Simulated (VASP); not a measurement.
OSZICAR of a VASP run on Si:

File OSZICAR:
```
       N       E                     dE             d eps       ncg     rms           ort
SDA:   1    -0.618791906610E+00   -0.61879E+00    0.00000E+00     7   0.583E-03   0.000E+00
CGA:   2    -0.619322242237E+00   -0.53034E-03   -0.53737E-03     7   0.953E-05   0.135E-04
SDA:   3    -0.619325107327E+00   -0.28651E-05   -0.69424E-06     7   0.652E-05   0.691E-05
CGA:   4    -0.619327044461E+00   -0.19371E-05   -0.19504E-05     7   0.883E-06   0.135E-06
SDA:   5    -0.619327192450E+00   -0.14799E-06   -0.17972E-06     7   0.345E-06   0.284E-06
   1 F= -.61932719E+00 E0= -.61547064E+00  d E =-.771311E-02  mag=     2.0000
```

Question: Which electronic solver shows in the log?

Answer: It is the all-band conjugate-gradient solver (ALGO = All or Conjugate): steepest-descent steps (SDA) alternate with conjugate-gradient steps (CGA). The INCAR had ALGO = All.

Question: How was spin treated?

Answer: Collinear spin (ISPIN = 2): the summary line carries one mag value, 2.00 μB in the cell.

Question: Can the final energy be trusted as converged?

Answer: The run converged. It stopped with EDIFF = 1E-6, NELM = 200 (LDA (Ceperley-Alder, Perdew-Zunger), plane waves, VASP's LDA PAW potentials (set 64)). The atom may not be in its lowest state.

The cell is a free atom in a box. The total moment is held at 2 μB (NUPDOWN), the triplet that Hund's rule gives for Si. But the two p electrons are spread evenly over the three p levels (about 0.67 each), and a state with whole occupations may lie lower.
